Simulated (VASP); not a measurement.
VASP 6.6.1 run: LaP

INCAR

```
ISMEAR = -1
ALGO = Normal
LASPH = .TRUE.
IBRION = -1
SIGMA = 0.02
EDIFF = 1E-7
NBANDS = 15
ENCUT = 520
LCHARG = .FALSE.
NELM = 120
ISIF = 2
PREC = Accurate
LWAVE = .FALSE.
NSW = 0
LREAL = .FALSE.
METAGGA = TPSS
```

KPOINTS

```
KPOINTS created by Atomic Simulation Environment
0
Gamma
8 8 8
0 0 0
```

POSCAR

```
La P
 1.0000000000000000
     0.0000000000000000    2.9806438975999998    2.9806438975999998
     2.9806438975999998    0.0000000000000000    2.9806438975999998
     2.9806438975999998    2.9806438975999998    0.0000000000000000
 La  P
   1   1
Cartesian
  0.0000000000000000  0.0000000000000000  0.0000000000000000
  2.9806438975999998  2.9806438975999998  2.9806438975999998
```

The recommended PBE PAW datasets give the neutral cell 16 valence electrons.

Command

```
mpirun -np 1 vasp_std
```

OSZICAR

```
N       E                     dE             d eps       ncg     rms          rms(c)
DAV:   1     0.113677488955E+03    0.11368E+03   -0.57854E+03   886   0.141E+03
DAV:   2    -0.116313479959E+02   -0.12531E+03   -0.11278E+03  1123   0.205E+02
DAV:   3    -0.250565261860E+02   -0.13425E+02   -0.12645E+02  1365   0.999E+01
DAV:   4    -0.255841466451E+02   -0.52762E+00   -0.52398E+00  1476   0.184E+01
DAV:   5    -0.256069691657E+02   -0.22823E-01   -0.22819E-01  1293   0.306E+00    0.552E+00
DAV:   6    -0.258456545379E+02   -0.23869E+00   -0.95664E+00  1295   0.298E+01    0.305E+00
DAV:   7    -0.258024350554E+02    0.43219E-01   -0.13967E+00  1579   0.754E+00    0.217E+00
DAV:   8    -0.257918762814E+02    0.10559E-01   -0.10350E-01  1491   0.250E+00    0.133E+00
DAV:   9    -0.257948894198E+02   -0.30131E-02   -0.51625E-02  1502   0.161E+00    0.313E-01
DAV:  10    -0.257923681882E+02    0.25212E-02   -0.51570E-03  1385   0.499E-01    0.170E-01
...
DAV:  19    -0.257922038997E+02   -0.17512E-04   -0.52254E-06  1270   0.167E-02    0.616E-02
DAV:  20    -0.257922954728E+02   -0.91573E-04   -0.56701E-04  1171   0.151E-01    0.412E-02
DAV:  21    -0.257923225032E+02   -0.27030E-04   -0.35023E-04  1447   0.122E-01    0.215E-02
DAV:  22    -0.257923222916E+02    0.21163E-06   -0.67955E-05  1416   0.551E-02    0.136E-02
DAV:  23    -0.257923156292E+02    0.66623E-05   -0.30647E-05  1487   0.404E-02    0.118E-02
DAV:  24    -0.257923126658E+02    0.29635E-05   -0.15117E-06  1478   0.103E-02    0.827E-03
DAV:  25    -0.257923124483E+02    0.21750E-06   -0.18199E-06  1279   0.105E-02    0.300E-03
DAV:  26    -0.257923118375E+02    0.61082E-06   -0.28425E-06   973   0.112E-02    0.330E-03
DAV:  27    -0.257923118539E+02   -0.16441E-07   -0.34448E-07   998   0.381E-03
   1 F= -.25792312E+02 E0= -.25792105E+02  d E =-.414685E-03
```

From OUTCAR

```
k-points           NKPTS =     29   k-points in BZ     NKDIM =     29   number of bands    NBANDS=     15

   NELECT =      16.0000    total number of electrons

   dimension x,y,z NGX =    32 NGY =   32 NGZ =   32
   dimension x,y,z NGXF=    64 NGYF=   64 NGZF=   64

  energy-cutoff  :      520.00
  volume of cell :       52.96
      direct lattice vectors                 reciprocal lattice vectors
     0.000000000  2.980643898  2.980643898    -0.167748989  0.167748989  0.167748989
     2.980643898  0.000000000  2.980643898     0.167748989 -0.167748989  0.167748989
     2.980643898  2.980643898  0.000000000     0.167748989  0.167748989 -0.167748989

 k-points in reciprocal lattice and weights: KPOINTS created by Atomic Simulation Env
   0.00000000  0.00000000  0.00000000       0.002
   0.12500000  0.00000000  0.00000000       0.016
   0.25000000  0.00000000  0.00000000       0.016
   0.37500000  0.00000000  0.00000000       0.016
   0.50000000  0.00000000  0.00000000       0.008
   0.12500000  0.12500000  0.00000000       0.012
   0.25000000  0.12500000  0.00000000       0.047
   0.37500000  0.12500000  0.00000000       0.047
   ...

 E-fermi :   6.7036

 k-point     1 :       0.0000    0.0000    0.0000
  band No.  band energies     occupation
      1     -25.2182      2.00000
      2      -8.6413      2.00000
      3      -8.6413      2.00000
      4      -8.6413      2.00000
      5      -2.6983      2.00000
      6       6.8553      0.00101
      7       6.8553      0.00101
      8       6.8553      0.00101
      9       8.5707      0.00000
     10       8.5707      0.00000
     11       8.5707      0.00000
     12       9.5911      0.00000
     13       9.5911      0.00000
     14       9.7359      0.00000
     15      10.4366      0.00000

 k-point     2 :       0.1250    0.0000    0.0000
  band No.  band energies     occupation
      1     -25.2097      2.00000
      2      -8.7741      2.00000
      3      -8.6497      2.00000
      4      -8.6497      2.00000
      5      -2.4696      2.00000
      6       6.1448      2.00000
      7       6.4027      2.00000
      8       6.4027      2.00000
      9       8.6050      0.00000
     10       8.8085      0.00000
     11       8.8085      0.00000
     12       9.9211      0.00000
     13       9.9211      0.00000
     14       9.9642      0.00000
     15      10.4388      0.00000

 k-point     3 :       0.2500    0.0000    0.0000
  band No.  band energies     occupation
      1     -25.1890      2.00000
      2      -9.0673      2.00000
      3      -8.6695      2.00000
      4      -8.6695      2.00000
      5      -1.9187      2.00000
      6       4.9320      2.00000
      7       5.6844      2.00000
      8       5.6844      2.00000
      9       8.7774      0.00000
     10       9.3478      0.00000
     11       9.3478      0.00000
     12      10.1846      0.00000
     13      10.1846      0.00000
     14      10.2327      0.00000
     15      10.4440      0.00000

 ...

  Total        1.2469390      1.2469390      1.2469390     -0.0000000     -0.0000000      0.0000000
  in kB       37.7220713     37.7220713     37.7220713     -0.0000000     -0.0000000      0.0000000
  external PRESSURE =      37.7220713 kB  Pullay stress =       0.0000000 kB

 POSITION                                       TOTAL-FORCE (eV/Angst)
 -----------------------------------------------------------------------------------
      0.00000      0.00000      0.00000         0.000000      0.000000      0.000000
      2.98064      2.98064      2.98064         0.000000      0.000000     -0.000000
 -----------------------------------------------------------------------------------
    total drift:                                0.000000     -0.000000     -0.000000

  FREE ENERGIE OF THE ION-ELECTRON SYSTEM (eV)
  ---------------------------------------------------
  free  energy   TOTEN  =       -25.7923118539 eV

  energy  without entropy=      -25.7918971691  energy(sigma->0) =      -25.79210451
```

It converged. Results: gap between bands v and c on the k mesh -0.21 eV (bands overlap: a metal); least direct gap on the k mesh 0.00 eV; pressure 3.8 GPa. Band v is the last that the valence electrons fill when counted band by band, and c is the next.

On sound settings r²SCAN gives a gap of -0.03 eV on its mesh and a pressure of 4.4 GPa for the intended cell.

The run took about 66 s on one core of a shared host (Intel Xeon 6975P-C) and held 0.21 GiB at most.
